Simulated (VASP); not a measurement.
Calculation: PBEsol GGA, VASP's PBE PAW potentials (set 64) (plane waves; VASP).

A VASP calculation is set up with these files.

INCAR:
```
ENCUT  =  480
SIGMA  =  0.05   # width (eV)
IBRION  =  2   # conjugate gradients
PSTRESS  =  300   # kbar
EDIFFG  =  -0.01
GGA  =  PS
ISIF  =  3
LCHARG  =  .FALSE.
ISMEAR  =  0   # Gaussian
LWAVE  =  .FALSE.
LASPH  =  .TRUE.   # aspherical one-centre terms
EDIFF  =  1E-7   # SCF stop (eV)
LREAL  =  .FALSE.   # projection in real space or not
PREC  =  Accurate
NELM  =  100   # most electronic steps
NSW  =  40   # most ionic steps
SYSTEM  =  Mg2Si
ALGO  =  Normal   # blocked Davidson
```

KPOINTS:
```
Automatic mesh
0
Gamma
6 6 6
0 0 0
```

POSCAR:
```
Mg2Si
1.0
  0.0000000000   2.8656871864   2.8656871864
  2.8656871864   0.0000000000   2.8656871864
  2.8656871864   2.8656871864   0.0000000000
Mg Si
2 1
Cart
  1.4328435932   1.4328435932   1.4328435932
  4.2985307796   4.2985307796   4.2985307796
  0.0000000000   0.0000000000   0.0000000000
```

POTCAR, in this order: Mg Si (PBE.64 set). Program: vasp_std.

What VASP printed:

OSZICAR:
```
       N       E                     dE             d eps       ncg     rms          rms(c)
DAV:   1     0.807739766380E+01    0.80774E+01   -0.29176E+03   256   0.706E+02
DAV:   2    -0.873625620791E+01   -0.16814E+02   -0.16366E+02   336   0.736E+01
DAV:   3    -0.910557683302E+01   -0.36932E+00   -0.34927E+00   344   0.116E+01
DAV:   4    -0.910699282016E+01   -0.14160E-02   -0.14160E-02   384   0.753E-01
DAV:   5    -0.910700039551E+01   -0.75753E-05   -0.75750E-05   368   0.373E-02    0.435E+00
DAV:   6    -0.857159528711E+01    0.53541E+00   -0.10230E+00   256   0.463E+00    0.264E+00
DAV:   7    -0.846961001732E+01    0.10199E+00   -0.41632E-01   328   0.304E+00    0.114E+00
DAV:   8    -0.846611777935E+01    0.34922E-02   -0.54288E-03   288   0.639E-01    0.227E-01
DAV:   9    -0.846609513889E+01    0.22640E-04   -0.52184E-05   384   0.526E-02    0.119E-01
DAV:  10    -0.846609272213E+01    0.24168E-05   -0.16514E-05   312   0.308E-02    0.397E-02
DAV:  11    -0.846609259675E+01    0.12538E-06   -0.46941E-07   304   0.533E-03    0.872E-03
DAV:  12    -0.846609268245E+01   -0.85693E-07   -0.50689E-08   312   0.155E-03
   1 F= 0.34697313E+00 E0= 0.34697387E+00  d E =0.346973E+00
```

### OUTCAR
```
------------------------ aborting loop because EDIFF is reached ----------------------------------------
  FORCE on cell =-STRESS in cart. coord.  units (eV):
  Direction    XX          YY          ZZ          XY          YZ          ZX
  --------------------------------------------------------------------------------------
  Total        8.8152922      8.8152922      8.8152922      0.0000000      0.0000000     -0.0000000
  in kB      300.0757860    300.0757860    300.0757860      0.0000000      0.0000000     -0.0000000
  external PRESSURE =       0.0757860 kB  Pullay stress =     300.0000000 kB
  volume of cell :       47.07
      direct lattice vectors                 reciprocal lattice vectors
     0.000000000  2.865687186  2.865687186    -0.174478220  0.174478220  0.174478220
     2.865687186  0.000000000  2.865687186     0.174478220 -0.174478220  0.174478220
     2.865687186  2.865687186  0.000000000     0.174478220  0.174478220 -0.174478220
  FREE ENERGIE OF THE ION-ELECTRON SYSTEM (eV)
  ---------------------------------------------------
  free  energy   TOTEN  =        -8.4660926824 eV

  energy  without entropy=       -8.4660912001  energy(sigma->0) =       -8.46609194
  enthalpy is  TOTEN    =         0.3469731319 eV   P V=        8.8130658143

 reached required accuracy - stopping structural energy minimisation
```
(Selected blocks of OUTCAR.)

The compound is Mg2Si in the antifluorite structure. It was relaxed first under an external pressure of 30 GPa. The k-mesh is coarse (spacing up to 0.32 per Å, 2π included), so the numbers may not be converged in it.
